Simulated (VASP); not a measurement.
Bulk ZnS (zinc blende) strained as in a (001) film, without vacuum or surfaces. The strain is along one face diagonal of the cubic cell in the film plane, with the other in-plane axis held at its unstrained LDA length, and the normal axis and ions relaxed with LDA. Gaps from mBJ in VASP (PAW), over mesh and path in the film cell's folded zone.

| strain (%) | gap (eV) |
|---|---|
| -1 | 3.881 |
| +1 | 3.867 |

### Question
Take the line through the two rows and predict the gap at +2 %.

### Answer
The slope is -0.007 eV per cent, which gives 3.874 + (-0.007)(+2) = 3.86 eV. The run gave 3.82 eV, -0.04 eV from the line. Under 2 % compression the gap is 3.846 eV, so it falls towards both ends of the range. The two rows lie on either side of the maximum, and the small slope between them isn't the gap's response to further tension.

The compound is ZnS in the zinc blende structure.
